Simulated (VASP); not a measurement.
LaScN$_{2}$ (ordered alloy on wurtzite lattice): one HSE06 single-point calculation in two programs

```xyz
4
Lattice="3.8199 0.0000 0.0000 -1.9099 3.3081 0.0000 0.0000 0.0000 5.7196" Properties=species:S:1:pos:R:3 pbc="T T T"
Sc    0.0000    2.2054   -0.0223
La    1.9099    1.1027    2.7253
N     0.0000    2.2054    2.0148
N     1.9099    1.1027    5.2913
```

Datasets and cutoffs are each program's own. VASP's cell holds 32 valence electrons and the unnamed code's 32. The unnamed code's stress includes a Pulay correction; VASP's doesn't.

Cutoffs: 520 eV in VASP, 420 eV in the unnamed code. k meshes: 6×6×4 and 6×6×4.

```tsv
	VASP	unnamed code
gap between bands v and c	3.01 eV	3.01 eV
least direct gap	3.38 eV	3.38 eV
pressure	-0.7 GPa	-0.9 GPa
largest force	0.13 eV/Å	0.15 eV/Å
```

Band v is the last that the valence electrons fill when counted band by band, and c is the next. Levels in eV from the top of v, the unnamed code:

| point | v−1 | v | c | c+1 |
| --- | --- | --- | --- | --- |
| Γ | -1.19 | -0.44 | 3.01 | 4.80 |
| M | -0.34 | 0.00 | 3.39 | 4.37 |
| K | -0.87 | -0.06 | 3.47 | 3.56 |
| A | -1.32 | -1.32 | 4.15 | 5.26 |
| L | -0.31 | -0.08 | 4.42 | 4.75 |
| H | -0.48 | -0.33 | 3.80 | 4.22 |

VASP:

```json
{"point": "Γ", "v−1": "-1.19", "v": "-0.45", "c": "3.01", "c+1": "4.80"}
{"point": "M", "v−1": "-0.34", "v": "0.00", "c": "3.38", "c+1": "4.37"}
{"point": "K", "v−1": "-0.88", "v": "-0.06", "c": "3.47", "c+1": "3.56"}
{"point": "A", "v−1": "-1.32", "v": "-1.32", "c": "4.17", "c+1": "5.27"}
{"point": "L", "v−1": "-0.31", "v": "-0.09", "c": "4.41", "c+1": "4.76"}
{"point": "H", "v−1": "-0.48", "v": "-0.34", "c": "3.80", "c+1": "4.22"}
```

Forces (eV/Å), VASP:

| atom | Fx | Fy | Fz |
| --- | --- | --- | --- |
| Sc | 0.000 | 0.000 | 0.092 |
| La | 0.000 | 0.000 | -0.084 |
| N | 0.000 | 0.000 | 0.127 |
| N | 0.000 | 0.000 | -0.135 |

unnamed code:

```tsv
atom	Fx	Fy	Fz
Sc	0.000	0.000	0.148
La	0.000	0.000	-0.085
N	0.000	0.000	0.046
N	0.000	0.000	-0.109
```

Cost: the HSE06 single point behind this (4 atoms in its input) took 85 min on one MPI rank of Intel Xeon 6975P-C. The command was `mpirun -np 1 vasp_std`. The host was shared with other jobs, which can slow a run.
